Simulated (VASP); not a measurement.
Output of a VASP run:

File OSZICAR:
```
       N       E                     dE             d eps       ncg     rms          rms(c)
DAV:   1    -0.139374729410E+02   -0.13937E+02   -0.41171E-05   769   0.118E-01    0.419E-03
DAV:   2    -0.139374694440E+02    0.34970E-05   -0.60698E-05   714   0.147E-01    0.232E-03
DAV:   3    -0.139374687775E+02    0.66649E-06   -0.63571E-06   674   0.472E-02    0.942E-04
DAV:   4    -0.139374688098E+02   -0.32285E-07   -0.19247E-06   564   0.127E-02
   1 F= -.13937469E+02 E0= -.13937681E+02  d E =0.635968E-03
```

**OUTCAR**
```
------------------------ aborting loop because EDIFF is reached ----------------------------------------
  FORCE on cell =-STRESS in cart. coord.  units (eV):
  Direction    XX          YY          ZZ          XY          YZ          ZX
  --------------------------------------------------------------------------------------
  Total       -1.0465833     -1.0465833     -0.2874679     -0.0000002      0.0000000     -0.0000000
  in kB       -5.7014771     -5.7014773     -1.5660406     -0.0000009      0.0000000     -0.0000000
  external PRESSURE =      -4.3229983 kB  Pullay stress =       0.0000000 kB
  volume of cell :      294.10
      direct lattice vectors                 reciprocal lattice vectors
     3.556133642  0.000000000  0.000000000     0.281204280  0.162353317  0.000000000
    -1.778066313  3.079702142  0.000000000     0.000000000  0.324706726  0.000000000
     0.000000000  0.000000000 26.854075412     0.000000000  0.000000000  0.037238296
 POSITION                                       TOTAL-FORCE (eV/Angst)
 -----------------------------------------------------------------------------------
      0.00000      0.00000      9.13290         0.000000      0.000000      0.014201
      1.77807      1.02657     11.89463         0.000000      0.000000      0.032223
     -0.00000      2.05314     14.95945        -0.000000      0.000000     -0.032223
      0.00000      0.00000     17.72118         0.000000     -0.000000     -0.014201
 -----------------------------------------------------------------------------------
    total drift:                                0.000000      0.000000      0.000000
  FREE ENERGIE OF THE ION-ELECTRON SYSTEM (eV)
  ---------------------------------------------------
  free  energy   TOTEN  =       -13.9374688098 eV

  energy  without entropy=      -13.9381047781  energy(sigma->0) =      -13.93768080

 total charge

# of ion       s       p       d       tot
------------------------------------------
    1        1.391   0.722   9.804  11.917
    2        1.404   0.726   9.807  11.938
    3        1.404   0.726   9.807  11.938
    4        1.391   0.722   9.804  11.917
--------------------------------------------------
tot          5.590   2.897  39.223  47.710
```
(Selected blocks of OUTCAR.)

POSCAR:
```
Pb(111) slab
1
    3.5561336420     0.0000000000     0.0000000000
   -1.7780663130     3.0797021425     0.0000000000
    0.0000000000     0.0000000000    26.8540754125
Pb
4
Direct
  0.0000000000   0.0000000000   0.3400936371
  0.6666670000   0.3333330000   0.4429357048
  0.3333330000   0.6666670000   0.5570642952
  0.0000000000   0.0000000000   0.6599063629
```

### Question
Reconstruct the remaining input files.

### Answer
This is not unique; one that fits is the input of the run itself, PBE GGA, plane waves, VASP's PBE PAW potentials (set 64).

### KPOINTS
```
K-points
0
G
  9 9 1
0 0 0
```

### INCAR
```
# general
SYSTEM  = Pb(111) slab
PREC    = Normal
ENCUT   = 400
LREAL   = F
LASPH   = T

# electronic loop
EDIFF   = 1E-6
NELM    = 100
NELMIN  = 4
ALGO    = Normal
LMAXMIX = 4

# smearing
ISMEAR  = 1
SIGMA   = 0.1

# functional
GGA     = PE

# output
LWAVE   = F
LCHARG  = F
LORBIT  = 11
LVHAR   = T

# other
LDIPOL  = T
IDIPOL  = 3
DIPOL   = 0.5 0.5 0.5
```

POTCAR, in this order: Pb_d (PBE.64 set). Program: vasp_std. Read from the step before: WAVECAR.

The cell is a thin slab with vacuum, built from Pb (fcc): (111) face.
